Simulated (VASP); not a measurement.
# AlRh (Fmm2) in VASP: single point with LDA

Aim: the single point of AlRh with LDA.

Program: VASP 6.6.1. These are calculated values, not measurements. Logs are shortened: lines on timing, memory, paths and dates and some standing lists are left out, and cuts for length are marked.

## (1) The cell of the first run

It takes space group Fmm2 (No. 42, orthorhombic). The conventional cell has a = 7.876 Å, b = 11.138 Å, c = 11.138 Å, α = 90.00°, β = 90.00°, γ = 90.00°. Rh (site symmetry m) has 5 Al at 2.51 to 2.62 Å and 7 Rh at 2.71 to 3.09 Å within 3.3 Å. Within 3.4 Å of Rh (site symmetry 2) lie 6 Al at 2.61 to 2.73 Å and 6 Rh at 2.75 to 2.87 Å. Within 3.5 Å of Rh (site symmetry 2) lie 8 Al at 2.68 to 2.99 Å and 4 Rh at 2.75 to 2.82 Å. Within 3.5 Å of Rh (site symmetry m) lie 8 Al at 2.62 to 2.99 Å and 5 Rh at 2.81 to 3.25 Å. Within 3.4 Å of Al (site symmetry m) lie 7 Rh at 2.51 to 2.99 Å and 6 Al at 2.68 to 3.39 Å. Within 3.4 Å of Al (site symmetry m) lie 6 Rh at 2.54 to 2.99 Å and 6 Al at 2.89 to 3.20 Å. Al (site symmetry m) has 7 Rh at 2.52 to 2.71 Å and 6 Al at 2.76 to 3.41 Å within 3.5 Å. Within 3.5 Å of Al (site symmetry m) lie 7 Rh at 2.62 to 2.73 Å and 5 Al at 2.68 to 3.08 Å.

## (2) Single point, LDA

INCAR reads:

```
SYSTEM = AlRh
ALGO     = Normal         ! electronic algorithm
EDIFF    = 1E-7           ! SCF threshold, eV
ENCUT    = 520            ! plane-wave cutoff, eV
GGA      = CA             ! functional
ISIF     = 2              ! what is computed and relaxed
ISMEAR   = -1             ! smearing method
LASPH    = .True.         ! aspherical terms in the spheres
LCHARG   = .True.         ! write CHGCAR
LELF     = .True.         ! ELF
LREAL    = Auto         
LVHAR    = .True.       
LWAVE    = .False.        ! write WAVECAR
NBANDS   = 86             ! bands
NELM     = 100            ! most SCF steps
PREC     = Accurate       ! precision mode
SIGMA    = 0.08           ! smearing width, eV
```

KPOINTS reads:

```
k-points
0
Gamma
  4 4 4
  0 0 0
```

POSCAR reads:

```
AlRh
1.0
   -3.9377997864      3.9377997864      3.9377997864
    3.9377997864     -3.9377997864      3.9377997864
    3.9377997864      3.9377997864     -3.9377997864
Rh Al
8 8
Direct
   -0.0124828700      0.2317084864      0.7441913564
    0.0026160602      0.5052321205      0.5026160602
    0.2497603470     -0.0004793061      0.7497603470
    0.2978184818      0.5085473079      0.2978184818
    0.7107288260      0.5085473079      0.7107288260
    0.5026160602      0.5052321205      0.0026160602
    0.7497603470     -0.0004793061      0.2497603470
    0.7441913564      0.2317084864     -0.0124828700
   -0.0334640888      0.6824255643      0.2158896531
    0.0107704426      0.0439102704      0.0107704426
    0.2302026667      0.2666370456      0.5364343789
    0.4927921730      0.7620185109      0.7692263380
    0.2158896531      0.6824255643     -0.0334640888
    0.5331398278      0.0439102704      0.5331398278
    0.5364343789      0.2666370456      0.2302026667
    0.7692263380      0.7620185109      0.4927921730
```

Potentials or basis: VASP PAW LDA potentials, release 64 (Rh_pv, Al).

The run is started by

```bash
> cat potpaw_LDA.64/Rh_pv/POTCAR potpaw_LDA.64/Al/POTCAR > POTCAR
> mpirun -np 1 vasp_std > vasp.out
```

OUTCAR:

```text
SYSTEM = AlRh
   EDIFF = 1E-7
   ENCUT = 520
   GGA = CA
   ISIF = 2
   ISMEAR = -1
   LASPH = .True.
   LREAL = Auto
   NELM = 100
   PREC = Accurate

 ion  position               nearest neighbor table
   1  0.988  0.232  0.744-  13 2.51  11 2.52  14 2.54  10 2.54  16 2.62   8 2.71   7 2.76   3 2.76
                             6 2.87   2 2.87   4 3.09   5 3.09
   2  0.003  0.505  0.503-   9 2.61  13 2.61  15 2.61  11 2.61  16 2.73  12 2.73   3 2.75   4 2.81
                             5 2.81   7 2.82   8 2.87   1 2.87
   3  0.250  1.000  0.750-  16 2.68  12 2.68  15 2.69  11 2.69   2 2.75   8 2.76   1 2.76  14 2.80
                            10 2.80   6 2.82  13 2.99   9 2.99
   4  0.298  0.509  0.298-  10 2.62  12 2.65  16 2.65  15 2.71  11 2.71   6 2.81   2 2.81   9 2.87
                            13 2.87  14 2.99   1 3.09   8 3.09   5 3.25
   5  0.711  0.509  0.711-  14 2.62  12 2.65  16 2.65  11 2.71  15 2.71   6 2.81   2 2.81   9 2.87
                            13 2.87  10 2.99   8 3.09   1 3.09   4 3.25
   6  0.503  0.505  0.003-  13 2.61   9 2.61  11 2.61  15 2.61  12 2.73  16 2.73   7 2.75   5 2.81
                             4 2.81   3 2.82   1 2.87   8 2.87
   7  0.750  1.000  0.250-  12 2.68  16 2.68  11 2.69  15 2.69   6 2.75   1 2.76   8 2.76  14 2.80
                            10 2.80   2 2.82   9 2.99  13 2.99
   8  0.744  0.232  0.988-   9 2.51  15 2.52  14 2.54  10 2.54  12 2.62   1 2.71   3 2.76   7 2.76
                             2 2.87   6 2.87   4 3.09   5 3.09
   9  0.967  0.682  0.216-   8 2.51   2 2.61   6 2.61  16 2.68  13 2.78   4 2.87   5 2.87   7 2.99
                             3 2.99  14 3.20  10 3.20  11 3.27
  10  0.011  0.044  0.011-   1 2.54   8 2.54   4 2.62   7 2.80   3 2.80  16 2.89  12 2.89  11 2.95
                            15 2.95   5 2.99  13 3.20   9 3.20
  11  0.230  0.267  0.536-   1 2.52   6 2.61   2 2.61   7 2.69   3 2.69   5 2.71   4 2.71  12 2.76
                            14 2.95  10 2.95   9 3.27
  12  0.493  0.762  0.769-   8 2.62   5 2.65   4 2.65  13 2.68   7 2.68   3 2.68   6 2.73   2 2.73
                            11 2.76  10 2.89  14 2.89  16 3.08
  13  0.216  0.682  0.967-   1 2.51   6 2.61   2 2.61  12 2.68   9 2.78   4 2.87   5 2.87   3 2.99
                             7 2.99  14 3.20  10 3.20  15 3.27
  14  0.533  0.044  0.533-   1 2.54   8 2.54   5 2.62   7 2.80   3 2.80  12 2.89  16 2.89  15 2.95
                            11 2.95   4 2.99   9 3.20  13 3.20
  15  0.536  0.267  0.230-   8 2.52   2 2.61   6 2.61   3 2.69   7 2.69   5 2.71   4 2.71  16 2.76
                            14 2.95  10 2.95  13 3.27
  16  0.769  0.762  0.493-   1 2.62   5 2.65   4 2.65   9 2.68   3 2.68   7 2.68   2 2.73   6 2.73
                            15 2.76  10 2.89  14 2.89  12 3.08

  LATTYP: Found a body centered cubic cell.
 ALAT       =     7.8755995728

  Lattice vectors:

 A1 = (  -3.9377997864,   3.9377997864,   3.9377997864)
 A2 = (   3.9377997864,  -3.9377997864,   3.9377997864)
 A3 = (   3.9377997864,   3.9377997864,  -3.9377997864)

Analysis of symmetry for initial positions (statically):
=====================================================================
 Subroutine PRICEL returns:
 Original cell was already a primitive cell.

 Routine SETGRP: Setting up the symmetry group for a
 body centered cubic supercell.

 Subroutine GETGRP returns: Found  4 space group operations
 (whereof  2 operations were pure point group operations)
 out of a pool of 48 trial point group operations.

The static configuration has the point symmetry C_1h.
 The point group associated with its full space group is C_2v.

Analysis of symmetry for dynamics (positions and initial velocities):
=====================================================================
 Subroutine PRICEL returns:
 Original cell was already a primitive cell.

 Routine SETGRP: Setting up the symmetry group for a
 body centered cubic supercell.

 Subroutine GETGRP returns: Found  4 space group operations
 (whereof  2 operations were pure point group operations)
 out of a pool of 48 trial point group operations.

The dynamic configuration has the point symmetry C_1h.
 The point group associated with its full space group is C_2v.

 Subroutine INISYM returns: Found  4 space group operations
 (whereof  2 operations are pure point group operations),
 and found     1 'primitive' translations

----------------------------------------------------------------------------------------

                                     Primitive cell

  volume of cell :     244.2423

  direct lattice vectors                    reciprocal lattice vectors
    -3.937799786  3.937799786  3.937799786     0.000000000  0.126974460  0.126974460
     3.937799786 -3.937799786  3.937799786     0.126974460  0.000000000  0.126974460
     3.937799786  3.937799786 -3.937799786     0.126974460  0.126974460  0.000000000

  length of vectors
     6.820469300  6.820469300  6.820469300     0.179569003  0.179569003  0.179569003

  position of ions in fractional coordinates (direct lattice)
     0.987517130  0.231708486  0.744191356
     0.002616060  0.505232120  0.502616060
     0.249760347  0.999520694  0.749760347
     0.297818482  0.508547308  0.297818482
     0.710728826  0.508547308  0.710728826
     0.502616060  0.505232120  0.002616060
[... 8 lines left out ...]
     0.536434379  0.266637046  0.230202667
     0.769226338  0.762018511  0.492792173

  ion indices of the primitive-cell ions
   primitive index   ion index
                 1           1
                 2           2
                 3           3
                 4           4
                 5           5
                 6           6
[... 8 lines left out ...]
                15          15
                16          16

----------------------------------------------------------------------------------------

 KPOINTS: k-points

Automatic generation of k-mesh.
 Grid dimensions read from file:
 generate k-points for:    4    4    4

 Generating k-lattice:

  Cartesian coordinates                     Fractional coordinates (reciprocal lattice)
     0.000000000  0.031743615  0.031743615     0.250000000  0.000000000  0.000000000
     0.031743615  0.000000000  0.031743615     0.000000000  0.250000000  0.000000000
     0.031743615  0.031743615  0.000000000     0.000000000  0.000000000  0.250000000

  Length of vectors
     0.044892251  0.044892251  0.044892251

  Shift w.r.t. Gamma in fractional coordinates (k-lattice)
     0.000000000  0.000000000  0.000000000

 Subroutine IBZKPT returns following result:
 ===========================================

 Found     18 irreducible k-points:

 Following reciprocal coordinates:
            Coordinates               Weight
  0.000000  0.000000  0.000000      1.000000
  0.250000  0.000000  0.000000      8.000000
  0.000000  0.250000  0.000000      2.000000
  0.250000  0.000000 -0.250000      2.000000
  0.500000  0.000000  0.000000      4.000000
  0.000000  0.500000  0.000000      1.000000
[... 10 lines left out ...]
  0.250000  0.500000 -0.250000      2.000000
  0.500000  0.500000  0.500000      1.000000
   k-points           NKPTS =     18   k-points in BZ     NKDIM =     18   number of bands    NBANDS=     86
   number of dos      NEDOS =    301   number of ions     NIONS =     16
   total plane-waves  NPLWV = 157464
   dimension x,y,z NGX =    54 NGY =   54 NGZ =   54
   dimension x,y,z NGXF=   108 NGYF=  108 NGZF=  108
   ions per type =               8   8
   NGX,Y,Z   is equivalent  to a cutoff of  13.16, 13.16, 13.16 a.u.
   NGXF,Y,Z  is equivalent  to a cutoff of  26.32, 26.32, 26.32 a.u.
 SYSTEM =  AlRh
   PREC   = accura    normal or accurate (medium, high low for compatibility)
   ISTART =      0    job   : 0-new  1-cont  2-samecut
   ICHARG =      2    charge: 1-file 2-atom 10-const
   ISPIN  =      1    spin polarized calculation?
   LNONCOLLINEAR =      F non collinear calculations
   LSORBIT =      F    spin-orbit coupling
   LASPH  =      T    aspherical Exc in radial PAW
   ENCUT  =  520.0 eV  38.22 Ry    6.18 a.u.  12.68 12.68 12.68*2*pi/ulx,y,z
   NELM   =    100;   NELMIN=  2; NELMDL= -5     # of ELM steps
   EDIFF  = 0.1E-06   stopping-criterion for ELM
   LREAL  =      T    real-space projection
   EDIFFG = 0.1E-05   stopping-criterion for IOM
   NSW    =      0    number of steps for IOM
   IBRION =     -1    ionic relax: 0-MD 1-quasi-New 2-CG
   NFREE  =      0    steps in history (QN), initial steepest desc. (CG)
   ISIF   =      2    stress and relaxation
   ISYM   =      2    0-nonsym 1-usesym 2-fastsym
   POTIM  = 0.5000    time-step for ionic-motion
   TEBEG  =    0.0;   TEEND  =   0.0 temperature during run
   PSTRESS=    0.0 pullay stress
   NELECT =     144.0000    total number of electrons
   NUPDOWN=      -1.0000    fix difference up-down
   EMIN   =  10.00;   EMAX   =-10.00  energy-range for DOS
   EFERMI =   0.00;   METHOD = LEGACY
   ISMEAR =    -1;   SIGMA  =   0.08  broadening in eV -4-tet -1-fermi 0-gaus
   EFERMI_NEDOS =   21; number of points for ismear=-14 and -15
   IALGO  =     38    algorithm
   IMIX   =      4    mixing-type and parameters
     AMIX     =   0.40;   BMIX     =  1.00
     AMIX_MAG =   1.60;   BMIX_MAG =  1.00
  volume/ion in A,a.u.               =      15.27       103.01
  Fermi-wavevector in a.u.,A,eV,Ry     =   1.372741  2.594105 25.639073  1.884419
  Thomas-Fermi vector in A             =   2.498321
   LORBIT       =      0    0 simple, 1 ext, 2 COOP (PROOUT), +10 PAW based schemes
   GGA     = CA    functional components
   LHFCALC =     F    Hartree Fock is set to
   AEXX    =    0.0000 exact exchange contribution
   IVDW    =     0    specifies the selected vdW correction
   LEPSILON=     F    determine dielectric tensor
   LRPA    =     F    only Hartree local field effects (RPA)
 non-spin polarized calculation
  energy-cutoff  :      520.00
  volume of cell :      244.24
 maximum number of plane-waves:      6603
 NGX is ok and might be reduce to    54
   NGX = 25   NGY = 25   NGZ = 25

 number of electron     144.0000008 magnetization

 Free energy of the ion-electron system (eV)
  ---------------------------------------------------
  ext. energy  EPLUGINS =         0.00000000
  ---------------------------------------------------
  free energy    TOTEN  =      -112.56559311 eV

  energy without entropy =     -112.38702623  energy(sigma->0) =     -112.47630967

 E-fermi :   8.9420     XC(G=0): -12.0927

 val. band max:        8.9151593558   @ k =   0.0000   0.2500   0.0000
 cond. band min:       8.9474234096   @ k =   0.0000   0.5000   0.0000
 fundamental gap:      0.0322640538
 Fermi energy:         8.9420291293

 k-point     1 :       0.0000    0.0000    0.0000
  band No.  band energies     occupation
      1     -36.9901      2.00000
      2     -36.9875      2.00000
      3     -36.9565      2.00000
      4     -36.9437      2.00000
      5     -36.9065      2.00000
      6     -36.9042      2.00000
[... 76 lines left out ...]
     83      13.5533      0.00000
     84      13.9953      0.00000

 k-point     2 :       0.2500    0.0000    0.0000
  band No.  band energies     occupation
      1     -36.9913      2.00000
      2     -36.9876      2.00000
      3     -36.9565      2.00000
      4     -36.9329      2.00000
      5     -36.9259      2.00000
      6     -36.9018      2.00000
[... 1381 lines left out ...]
     83      12.2002      0.00000
     84      12.4922      0.00000

 k-point    18 :       0.5000    0.5000    0.5000
  band No.  band energies     occupation
      1     -37.0056      2.00000
      2     -36.9778      2.00000
      3     -36.9630      2.00000
      4     -36.9402      2.00000
      5     -36.9271      2.00000
      6     -36.9116      2.00000
[... 76 lines left out ...]
     83      12.4092      0.00000
     84      12.4186      0.00000
 [bands above 84 left out]

------------------------ aborting loop because EDIFF is reached ----------------------------------------

  FORCE on cell =-STRESS in cart. coord.  units (eV):
  Direction    XX          YY          ZZ          XY          YZ          ZX
  --------------------------------------------------------------------------------------
  -------------------------------------------------------------------------------------
  Total      -19.1507854    -33.6256214    -19.1507854     -0.0000000      0.0000000     -1.9801947
  in kB     -125.6250618   -220.5768941   -125.6250618     -0.0000000      0.0000000    -12.9896545
  external PRESSURE =    -157.2756725 kB  Pullay stress =       0.0000000 kB

 VOLUME and BASIS-vectors are now :
 -----------------------------------------------------------------------------
  energy-cutoff  :      520.00
  volume of cell :      244.24
      direct lattice vectors                 reciprocal lattice vectors
    -3.937799786  3.937799786  3.937799786     0.000000000  0.126974460  0.126974460
     3.937799786 -3.937799786  3.937799786     0.126974460  0.000000000  0.126974460
     3.937799786  3.937799786 -3.937799786     0.126974460  0.126974460  0.000000000

 POSITION                                       TOTAL-FORCE (eV/Angst)
 -----------------------------------------------------------------------------------
     -0.04575      5.90670      1.87059         0.001458     -0.000000     -0.007844
      3.95840     -0.00000      0.02060        -0.006906      0.000000     -0.006906
      5.90481      0.00000      1.96701         0.001729     -0.000000      0.001729
      2.00256      0.34294      2.00256         0.017732      0.015726      0.017732
      2.00256      3.59486      2.00256         0.017732     -0.015726      0.017732
      0.02060     -0.00000      3.95840        -0.006906      0.000000     -0.006906
[... 8 lines left out ...]
     -0.15592      1.96890      2.25584        -0.013223      0.000000     -0.026233
      1.91213      1.96890      4.08922         0.000371      0.000000     -0.002143
 -----------------------------------------------------------------------------------
    total drift:                                0.006849      0.000003      0.006849

  FREE ENERGIE OF THE ION-ELECTRON SYSTEM (eV)
  ---------------------------------------------------
  free  energy   TOTEN  =      -112.5655931120 eV

  energy  without entropy=     -112.3870262318  energy(sigma->0) =     -112.47630967
```

It took 8.9 min on 1 thread of Intel Xeon 6975P-C (Granite Rapids), shared host; peak memory 0.44 GiB.

What came out:

- Free energy: -112.5656 eV
- Pressure: -15.7 GPa
- Largest force: 0.039 eV/Å
- Band gap on the k mesh: zero (bands 72 and 73 overlap by 0.29 eV)

Forces on the atoms (eV/Å):
```
Rh   0.001  0.000 -0.008
Rh  -0.007  0.000 -0.007
Rh   0.002  0.000  0.002
Rh   0.018  0.016  0.018
Rh   0.018 -0.016  0.018
Rh  -0.007  0.000 -0.007
Rh   0.002  0.000  0.002
Rh  -0.008  0.000  0.001
Al   0.016  0.000  0.035
Al  -0.014  0.032 -0.014
Al  -0.026  0.000 -0.013
Al  -0.002  0.000  0.000
Al   0.035  0.000  0.016
Al  -0.014 -0.032 -0.014
Al  -0.013  0.000 -0.026
Al   0.000  0.000 -0.002
```

Caveat: the cell stands under tension.
